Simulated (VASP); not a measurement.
# C₃H₆, nudged elastic band: which settings are enough?

C₃H₆, molecule in box, 9 atoms in the cell. PBE, nudged elastic band; PAW potentials C, H (PBE set). VASP 6.6.1.

Wanted: barrier within 0.02 eV.

Path: methyl rotation in C3H6_Cs.

The series start from Moving images: 3; Force threshold EDIFFG (eV/Å): -0.05; Optimiser of the band: quasi-Newton, POTIM 0.3; Spring constant SPRING: -5; First guess of the path: IDPP. Each series keeps the choices made before it, and each single choice may use up half of a tolerance. Times cover all steps of a run.

## Moving images

| Moving images | Barrier (eV) | Time (s) |
|---|---|---|
| 1 | 0.085 | 190 |
| 3 | 0.086 | 212 |
| 5 | 0.086 | 217 |
| 7 (reference) | 0.085 | 232 |

## Force threshold EDIFFG (eV/Å)

| Force threshold EDIFFG (eV/Å) | Barrier (eV) | Time (s) |
|---|---|---|
| -0.3 | 0.093 | 154 |
| -0.1 | 0.086 | 189 |
| -0.05 | 0.085 | 190 |
| -0.02 (reference) | 0.085 | 203 |

## Optimiser of the band

| Optimiser of the band | Barrier (eV) | Time (s) |
|---|---|---|
| quasi-Newton, POTIM 0.3 | 0.093 | 154 |
| quasi-Newton, POTIM 0.5 | 0.093 | 156 |
| quasi-Newton, POTIM 0.3, 2 steps kept | 0.093 | 151 |
| velocity quench, POTIM 0.1 | 0.093 | 156 |
| damped dynamics, POTIM 0.2, SMASS 0.8 | 0.093 | 154 |
| damped dynamics, POTIM 0.1, SMASS 2 (steepest descent) | 0.093 | 154 |

## Spring constant SPRING

| Spring constant SPRING | Barrier (eV) | Time (s) |
|---|---|---|
| -5 | 0.093 | 154 |
| -1 | 0.093 | 152 |
| -15 | 0.093 | 152 |
| 0 | 0.093 | 154 |

## First guess of the path

| First guess of the path | Barrier (eV) | Time (s) |
|---|---|---|
| IDPP | 0.093 | 154 |
| linear | 0.093 | 150 |
| linear, without the guessed midpoint | no result | 1404 |

## Question

The rows run from the loosest to the tightest (no order: optimiser of the band, spring constant SPRING, first guess of the path). For each series: choose the loosest value from which every tighter one stays within half of the tolerance; where there is no order, keep the first row unless others stay within half of the tolerance and take at least 30 % less time, and then take the fastest.

## Answer

- Moving images: 1
- Force threshold EDIFFG (eV/Å): -0.3
- Optimiser of the band: quasi-Newton, POTIM 0.3
- Spring constant SPRING: -5
- First guess of the path: IDPP

The choices weren't compared together with a run at all the tightest settings, so their joint error isn't shown.

## The input

INCAR.step1:
```
PREC = Normal ; ENCUT = 400
EDIFF = 1E-6 ; ISMEAR = 0
SIGMA = 0.01 ; ISYM = 0
LREAL = F ; LASPH = T
NELM = 100 ; ALGO = Normal
LWAVE = F ; LCHARG = F
IBRION = 2 ; NSW = 100
ISIF = 2 ; EDIFFG = -0.02
POTIM = 0.5
```

INCAR.step3, as INCAR.step1 but for:
```
- IBRION = 2
- ISIF = 2
- EDIFFG = -0.02
- POTIM = 0.5
+ IBRION = 1
+ POTIM = 0.3
+ EDIFFG = -0.3
+ SPRING = -5
+ IMAGES = 1
```

KPOINTS:
```
k-points
0
Gamma
  1 1 1
```

00/POSCAR:
```
H2C
1.0
   11.0000000000      0.0000000000      0.0000000000
    0.0000000000     10.5000000000      0.0000000000
    0.0000000000      0.0000000000      9.0000000000
C H
3 6
Direct
    0.6187681469      0.5122830224      0.5001481104
    0.5013101487      0.5444888204      0.5001474097
    0.3975754984      0.4522801737      0.5001468792
    0.6470127388      0.4124572507      0.5001476299
    0.6907729674      0.5837675721      0.5001496062
    0.4769768465      0.6457688581      0.5001476493
    0.4298697740      0.3531414235      0.5001476696
    0.3388697668      0.4660053763      0.5981223388
    0.3388697608      0.4660057095      0.4021715272
```

01/POSCAR:
```
H2C
1.0
   11.0000000000      0.0000000000      0.0000000000
    0.0000000000     10.5000000000      0.0000000000
    0.0000000000      0.0000000000      9.0000000000
C H
3 6
Direct
    0.6183231954      0.5120872316      0.5003310157
    0.5009331954      0.5449898031      0.5003310157
    0.3973189227      0.4524659936      0.5003310157
    0.6464931954      0.4129346602      0.5003310157
    0.6900968318      0.5829115174      0.5003310157
    0.4770040136      0.6456506602      0.5003310157
    0.4002333436      0.3912458443      0.5984817183
    0.3098469785      0.5022202825      0.4993427262
    0.3997759717      0.3916922140      0.4015182817
```

02/POSCAR:
```
H2C
1.0
   11.0000000000      0.0000000000      0.0000000000
    0.0000000000     10.5000000000      0.0000000000
    0.0000000000      0.0000000000      9.0000000000
C H
3 6
Direct
    0.6187759751      0.5124738264      0.5002736527
    0.5012283128      0.5444449804      0.5002112825
    0.3975487167      0.4521191148      0.5000347546
    0.6475014330      0.4127673259      0.5002225175
    0.6906535868      0.5840688727      0.5005022933
    0.4766649141      0.6456328268      0.5002201677
    0.3387490265      0.4657085002      0.5979829188
    0.3389898998      0.4658897775      0.4019342250
    0.4299137835      0.3530929823      0.4999470082
```

POSCAR.step1:
```
H2C
1.0
   11.0000000000      0.0000000000      0.0000000000
    0.0000000000     10.5000000000      0.0000000000
    0.0000000000      0.0000000000      9.0000000000
C H
3 6
Direct
    0.6183793852      0.5120181711      0.5001476467
    0.5009893852      0.5449207426      0.5001476467
    0.3973751124      0.4523969330      0.5001476467
    0.6465493852      0.4128655997      0.5001476467
    0.6901530215      0.5828424568      0.5001476467
    0.4770602033      0.6455815997      0.5001476467
    0.4303658397      0.3542112187      0.5001476467
    0.3395766579      0.4656807426      0.5979720911
    0.3395766579      0.4656807426      0.4023232023
```

POSCAR.step2:
```
H2C
1.0
   11.0000000000      0.0000000000      0.0000000000
    0.0000000000     10.5000000000      0.0000000000
    0.0000000000      0.0000000000      9.0000000000
C H
3 6
Direct
    0.6182108160      0.5122253527      0.5003310157
    0.5008208160      0.5451279241      0.5003310157
    0.3972065432      0.4526041146      0.5003310157
    0.6463808160      0.4130727813      0.5003310157
    0.6899844523      0.5830496384      0.5003310157
    0.4768916341      0.6457887813      0.5003310157
    0.3399683515      0.4653150953      0.5984817183
    0.3403166129      0.4647712939      0.4015182817
    0.4302456062      0.3542432254      0.4993427262
```

Commands (each step's output is kept before the next begins):
```
cat potpaw_PBE.64/C/POTCAR potpaw_PBE.64/H/POTCAR > POTCAR
cp INCAR.step1 INCAR
cp POSCAR.step1 POSCAR
mpirun -np 2 vasp_gam > vasp.out
cp POSCAR.step2 POSCAR
mpirun -np 2 vasp_gam > vasp.out
# 00 and 02 hold the relaxed ends, the second shifted as a whole so that the mean position stays; the images between are interpolated (pair-distance (IDPP), through a guessed midpoint)
cp INCAR.step3 INCAR
mpirun -np 1 vasp_gam > vasp.out
```

Limits: a single image in the middle can't show two humps with a dip between them, and says nothing of the springs; the first guess already met the force threshold, so the band hardly moved.

The chosen input took VASP 6.6.1 154 s on 2 cores (AMD EPYC 9R14 (Zen 4)), a shared host.
